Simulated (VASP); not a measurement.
## Ga2PN (ordered alloy on zincblende lattice): gaps by functional in VASP

```
N P Ga
1.0
     1.76122    1.01684    5.81678
    -1.76122    1.01684    5.81678
     0.00000   -2.03368    5.81678
N P Ga
1 1 2
Direct
  0.00071 0.00071 0.00071
  0.50122 0.50122 0.50122
  0.63539 0.63539 0.63539
  0.11268 0.11268 0.11268
```

All runs share this cell. Band v is the last that the valence electrons fill when counted band by band, and c is the next. A negative gap between them is a band overlap, as in a metal.

```json
{"level": "PBE", "gap (eV)": "-0.29", "least direct gap (eV)": "0.00", "pressure (GPa)": "3.8"}
{"level": "LDA", "gap (eV)": "-0.29", "least direct gap (eV)": "0.00", "pressure (GPa)": "-3.3"}
{"level": "PBEsol", "gap (eV)": "-0.29", "least direct gap (eV)": "0.00", "pressure (GPa)": "-0.4"}
```

Timing: 3 timed runs behind this (inputs of 4 atoms) needed 2.1 to 2.2 min of wall time each, on one MPI rank of Intel Xeon 6975P-C. The hosts were shared, so the times are rough.
